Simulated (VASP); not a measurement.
OSZICAR of a VASP run on SiC (wurtzite):

**OSZICAR**
```
       N       E                     dE             d eps       ncg     rms          rms(c)
DAV:   1     0.401804099416E+02    0.40180E+02   -0.83388E+03   720   0.139E+03
DAV:   2    -0.309768522772E+02   -0.71157E+02   -0.64536E+02  1020   0.198E+02
DAV:   3    -0.339990268495E+02   -0.30222E+01   -0.30048E+01   948   0.416E+01
DAV:   4    -0.340312553750E+02   -0.32229E-01   -0.32207E-01   900   0.504E+00
DAV:   5    -0.340317658950E+02   -0.51052E-03   -0.51044E-03   936   0.596E-01    0.135E+01
DAV:   6    -0.300827084710E+02    0.39491E+01   -0.11048E+01   868   0.217E+01    0.610E+00
DAV:   7    -0.299394738079E+02    0.14323E+00   -0.10745E+00   932   0.699E+00    0.260E+00
DAV:   8    -0.299227830238E+02    0.16691E-01   -0.52986E-02   852   0.172E+00    0.539E-01
DAV:   9    -0.299221464240E+02    0.63660E-03   -0.59165E-03   892   0.605E-01    0.130E-01
DAV:  10    -0.299223778547E+02   -0.23143E-03   -0.59856E-04   852   0.181E-01    0.517E-02
DAV:  11    -0.299223882552E+02   -0.10400E-04   -0.80821E-05   868   0.728E-02    0.121E-02
DAV:  12    -0.299223893558E+02   -0.11006E-05   -0.34523E-06   880   0.147E-02    0.245E-03
DAV:  13    -0.299223896717E+02   -0.31589E-06   -0.14687E-07   536   0.339E-03
   1 F= -.25084498E+02 E0= -.25084498E+02  d E =-.250845E+02
```

Q: Which electronic solver shows in the log?

A: It is blocked Davidson (ALGO = Normal, or the opening steps of other solvers). The INCAR had ALGO = Normal.

Q: Can the final energy be trusted as converged?

A: The run converged. It stopped with EDIFF = 1E-6, NELM = 100, NSW = 40 and EDIFFG = -0.02 after 1 ionic step (PBE GGA, plane waves, VASP's PBE PAW potentials (set 64)).

The compound is SiC in the wurtzite structure, the rare 2H polytype. This run is held under an external pressure of 20 GPa (PSTRESS = 200), so F in the last line is the enthalpy, which includes the pressure–volume term. The energy itself is that of the last DAV line, -29.92239 eV.
